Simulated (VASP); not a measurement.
# H18SO8 in VASP: notebook, part 2 of 2

VASP 6.6.1. Earlier steps stand in the parts before.

**4. Single point, PBE+D3(BJ)**

The input, INCAR:

```
SYSTEM = H18SO8
PREC     = Accurate       ! precision mode
ENCUT    = 520            ! plane-wave cutoff, eV
EDIFF    = 1E-7           ! SCF threshold, eV
ISMEAR   = -1             ! smearing method
SIGMA    = 0.05           ! smearing width, eV
LREAL    = Auto         
LASPH    = .TRUE.         ! aspherical terms in the spheres
NELM     = 100            ! most SCF steps
ALGO     = Normal         ! electronic algorithm
ISIF     = 2              ! what is computed and relaxed
LWAVE    = .FALSE.        ! write WAVECAR
LCHARG   = .FALSE.        ! write CHGCAR
GGA      = PE             ! functional
IVDW     = 12             ! dispersion correction
NBANDS   = 55             ! bands
```

The input, KPOINTS:

```
regular mesh
0
G
  1 1 1
  0 0 0
```

The input, POSCAR:

```
H18SO8
1.0
    6.6943300000      0.0000000000      0.0000000000
    0.0000000000      6.6943300000      0.0000000000
    0.0000000000      0.0000000000      6.6943300000
O H S
8 18 1
Direct
    0.3807998709      0.6077083143      0.3064683097
    0.6021812489      0.9211974910      0.1290046950
    1.0009216755      0.6801726237      0.2963702118
    0.8936069778      0.7259875148      0.8544992553
    0.8712447698      0.0019568799      0.5118211979
    0.6453670494      0.3849526390      0.6875071889
    0.4084949502      0.7558486062      0.7188620818
    0.5557389612      0.3221681632      0.1108251311
    0.4466765158      0.7199077428      0.2543943905
    0.4337850091      0.4766571113      0.2481204243
    0.7140819171      0.9601558334      0.2083404911
    0.6764082440      0.8555299784      0.0060200199
    1.1426087450      0.6395412237      0.2906190761
    0.9509689543      0.6894043168      0.1631081826
    0.9325951962      0.8328690100      0.7572677176
    0.8338698570      0.6310863074      0.7785543886
    0.9928103335      0.0849973037      0.5064733887
    0.9077682158     -0.1355774215      0.4399693472
    0.5095058057      0.4349202982      0.6440375661
    0.6555995895      0.2436688959      0.6331626914
    0.3321318190      0.8703634270      0.6920632834
    0.3992184431      0.6898225812      0.5872731102
    0.5945031093      0.3536724362     -0.0311606987
    0.5460292516      0.1734303508      0.1139621142
    0.0619479470      0.3509537175      0.8880052223
    0.2709307728      0.2029478678      1.0183543387
    0.0982473227      0.1526515723      0.9245137303
```

Potentials or basis: VASP PAW PBE potentials, release 64 (O, H, S).

On the command line:

```sh
cat potpaw_PBE.64/O/POTCAR potpaw_PBE.64/H/POTCAR potpaw_PBE.64/S/POTCAR > POTCAR
mpirun -np 1 vasp_gam > vasp.out
```

OUTCAR:

```text
SYSTEM = H18SO8
   PREC = Accurate
   ENCUT = 520
   EDIFF = 1E-7
   ISMEAR = -1
   LREAL = Auto
   LASPH = .TRUE.
   NELM = 100
   ISIF = 2
   GGA = PE
   IVDW = 12
 IVDW          = 12

 ion  position               nearest neighbor table
   1  0.381  0.608  0.306-   9 0.94  10 1.02
   2  0.602  0.921  0.129-  11 0.95  12 1.06
   3  0.001  0.680  0.296-  14 0.95  13 0.99
   4  0.894  0.726  0.854-  16 0.91  15 1.00
   5  0.871  0.002  0.512-  17 0.99  18 1.07
   6  0.645  0.385  0.688-  19 1.01  20 1.02
   7  0.408  0.756  0.719-  21 0.94  22 0.99
   8  0.556  0.322  0.111-  24 1.00  23 1.01
   9  0.447  0.720  0.254-   1 0.94
  10  0.434  0.477  0.248-   1 1.02
  11  0.714  0.960  0.208-   2 0.95
  12  0.676  0.856  0.006-   2 1.06
  13  0.143  0.640  0.291-   3 0.99
  14  0.951  0.689  0.163-   3 0.95
[... 10 lines left out ...]
  25  0.062  0.351  0.888-  27 1.37
  26  0.271  0.203  0.018-  27 1.36
  27  0.098  0.153  0.925-  26 1.36  25 1.37

  LATTYP: Found a simple cubic cell.
 ALAT       =     6.6943300000
[... 211 lines left out ...]
 cond. band min:       0.9949792720   @ k =   0.0000   0.0000   0.0000
 fundamental gap:      4.0334296723
 Fermi energy:        -1.8508079990

 k-point     1 :       0.0000    0.0000    0.0000
  band No.  band energies     occupation
      1     -22.5347      2.00000
      2     -22.3021      2.00000
      3     -22.1242      2.00000
      4     -21.9571      2.00000
      5     -21.8443      2.00000
      6     -21.6723      2.00000
[... 40 lines left out ...]
     47       6.1464      0.00000
     48       6.2428      0.00000
 [bands above 48 left out]

------------------------ aborting loop because EDIFF is reached ----------------------------------------

 Edisp (eV)   -0.97915

 E8    (eV) :    -0.2145

  FORCE on cell =-STRESS in cart. coord.  units (eV):
  Direction    XX          YY          ZZ          XY          YZ          ZX
  --------------------------------------------------------------------------------------
  -------------------------------------------------------------------------------------
  Total       1.34864    -1.75866    -1.79262     2.31697    -1.06144     3.19957
  in kB       7.20253    -9.39231    -9.57364    12.37400    -5.66873    17.08761
  external pressure =       -3.92 kB  Pullay stress =        0.00 kB

 VOLUME and BASIS-vectors are now :
 -----------------------------------------------------------------------------
  energy-cutoff  :      520.00
  volume of cell :      300.00
      direct lattice vectors                 reciprocal lattice vectors
     6.694330000  0.000000000  0.000000000     0.149380147  0.000000000  0.000000000
     0.000000000  6.694330000  0.000000000     0.000000000  0.149380147  0.000000000
     0.000000000  0.000000000  6.694330000     0.000000000  0.000000000  0.149380147

 POSITION                                       TOTAL-FORCE (eV/Angst)
 -----------------------------------------------------------------------------------
      2.54920      4.06820      2.05160        -1.341349     -2.632375      1.550165
      4.03120      6.16680      0.86360         0.409221     -1.341474     -2.428453
      0.00617      4.55330      1.98400        -0.775566      0.304762      1.185954
      5.98210      4.86000      5.72030         1.851935      3.584215      2.017683
      5.83240      0.01310      3.42630         0.500554     -1.331384     -0.559103
      4.32030      2.57700      4.60240        -1.255393     -1.019050     -0.585003
[... 19 lines left out ...]
      1.81370      1.35860      0.12287        -0.127151     -0.047765     -0.075439
      0.65770      1.02190      6.18900         0.190865      0.668066     -0.032945
 -----------------------------------------------------------------------------------
    total drift:                                0.010766      0.006553     -0.002176

  FREE ENERGIE OF THE ION-ELECTRON SYSTEM (eV)
  ---------------------------------------------------
  free  energy   TOTEN  =      -128.3287294009 eV

  energy  without entropy=     -128.3287294008  energy(sigma->0) =     -128.32872940
```

Wall time 41 s (1 thread of Intel Xeon Platinum 8488C (Sapphire Rapids), shared host); peak memory 0.32 GiB.

Results:

```
Free energy                : -128.3287 eV
Pressure                   : -0.4 GPa
Largest force              : 4.511 eV/Å
Band gap on the k mesh     : 4.03 eV, direct
Dispersion energy per atom : -0.036 eV
```

Forces in eV/Å, atoms in the order of the input:
```
O   -1.341 -2.632  1.550
O    0.409 -1.341 -2.428
O   -0.776  0.305  1.186
O    1.852  3.584  2.018
O    0.501 -1.331 -0.559
O   -1.255 -1.019 -0.585
O    0.858 -1.567 -0.290
O   -0.070 -0.303 -0.858
H    1.463  1.545 -1.241
H    0.215  1.165 -0.222
H    0.931  0.381  1.052
H   -1.142  0.798  1.460
H    0.531  0.046 -0.049
H   -0.135 -0.058 -1.075
H   -0.443 -0.522  0.569
H   -2.073 -3.125 -2.375
H   -0.451 -0.431 -0.155
H    0.153  1.564  0.457
H    1.505 -0.587  0.404
H    0.063  1.425  0.388
H   -1.108  1.777  0.132
H    0.177 -0.006 -0.044
H   -0.280 -0.097  0.786
H    0.334  0.283 -0.041
H    0.019 -0.473  0.030
H   -0.127 -0.048 -0.075
S    0.191  0.668 -0.033
```

Stress tensor (GPa, compression positive):
```
 0.72  1.24  1.71
 1.24 -0.94 -0.57
 1.71 -0.57 -0.96
```

A hybrid or GW would open this gap; PBE tends to underestimate it.

**5. Single point, PBE+D3(BJ)**

The input, INCAR:

```
SYSTEM = H18SO8
ALGO     = Normal         ! electronic algorithm
EDIFF    = 1E-6           ! SCF threshold, eV
ENCUT    = 520            ! plane-wave cutoff, eV
GGA      = PE             ! functional
ISIF     = 2              ! what is computed and relaxed
ISMEAR   = -1             ! smearing method
IVDW     = 12             ! dispersion correction
LASPH    = .True.         ! aspherical terms in the spheres
LCHARG   = .True.         ! write CHGCAR
LELF     = .True.         ! ELF
LREAL    = Auto         
LVHAR    = .True.       
LWAVE    = .False.        ! write WAVECAR
NBANDS   = 55             ! bands
NELM     = 100            ! most SCF steps
PREC     = Accurate       ! precision mode
SIGMA    = 0.05           ! smearing width, eV
```

The input, KPOINTS:

```
k-points
0
Gamma
  1 1 1
  0 0 0
```

The input, POSCAR:

```
H18SO8
1.0
    6.6943300000      0.0000000000      0.0000000000
    0.0000000000      6.6943300000      0.0000000000
    0.0000000000      0.0000000000      6.6943300000
O H S
8 18 1
Direct
    0.3870887751      0.5963703612      0.3131306643
    0.5959969108      0.8887670611      0.1136185399
    1.0048503734      0.7199376189      0.2798637056
    0.9005083406      0.7203708213      0.8454318804
    0.8579798128      0.0081561560      0.4853510359
    0.6609922128      0.3839966061      0.7022659475
    0.4085098882      0.7847984787      0.6946326219
    0.5548426803      0.2972963687      0.0980531285
    0.4614800884      0.6951703905      0.2245482371
    0.4154112510      0.4671714720      0.2487179449
    0.6705973563      0.8872433836      0.2327342692
    0.6976650389      0.8350947742      0.0262012778
    1.1343330849      0.6571083290      0.3102326895
    1.0211328094      0.7593739777      0.1407011605
    0.8630886138      0.8111491367      0.7361603028
    0.8247277920      0.5961313530      0.8293884526
    0.9417521992      0.1320072360      0.4541156471
    0.9305188122     -0.1024299669      0.3947669147
    0.5858091848      0.4701142609      0.6158196563
    0.7109001200      0.2687199466      0.6156702762
    0.2762337680      0.7935073413      0.7446450952
    0.3884033204      0.7700247822      0.5466118342
    0.5823734414      0.3837874739     -0.0239008235
    0.6219293044      0.1718618592      0.1075238299
    0.0993826119      0.3476673543      0.9290997008
    0.2747250285      0.1401783300      0.9993531840
    0.0863716010      0.1508888866      0.9438584593
```

On the command line:

```sh
cat potpaw_PBE.64/O/POTCAR potpaw_PBE.64/H/POTCAR potpaw_PBE.64/S/POTCAR > POTCAR
mpirun -np 1 vasp_gam > vasp.out
```

Wall time 45 s (1 thread of Intel Xeon Platinum 8488C (Sapphire Rapids), shared host); peak memory 0.32 GiB.

The run converged. Its results:

```yaml
Free_energy: -128.3296 eV
Pressure: 0.0 GPa
Largest_force: 3.104 eV/Å
Band_gap_on_the_k_mesh: 3.80 eV, direct
Dispersion_energy_per_atom: -0.037 eV
```

Forces on the atoms (eV/Å):
```
O    0.203  0.792 -0.493
O   -0.969 -0.063 -0.702
O   -0.303  0.125 -0.279
O   -0.084  0.238  0.480
O    1.446  0.769 -1.195
O    1.225 -1.485 -0.503
O    1.041 -0.154 -1.663
O   -1.119  2.872 -0.362
H   -0.546 -0.513  0.409
H    0.345 -0.421 -0.008
H    0.896  0.444  2.259
H    0.404 -0.431 -1.324
H    0.606 -0.140  0.189
H   -0.227 -0.061 -0.320
H    0.036 -0.091 -0.058
H    0.005 -0.009 -0.545
H   -0.936 -1.617  0.422
H   -0.518  0.799  0.997
H   -0.596  0.523 -0.575
H   -0.717  1.188  1.126
H   -1.234  0.127  0.540
H    0.224 -0.146  1.265
H    0.170 -2.033  0.980
H    0.550 -0.820 -0.652
H   -0.022  0.650 -0.050
H    0.952 -0.079  0.257
S   -0.834 -0.463 -0.192
```

Stress tensor (GPa, compression positive):
```
 1.43 -0.78  0.93
-0.78 -1.38  0.56
 0.93  0.56 -0.17
```

Levels at points of the mesh, in eV from the valence-band top:
```csv
k point,band 33,band 34,band 35,band 36,band 37,band 38,band 39,band 40
"(0.00, 0.00, 0.00)",-1.22,-0.85,-0.80,0.00,3.80,5.51,6.47,7.26
```
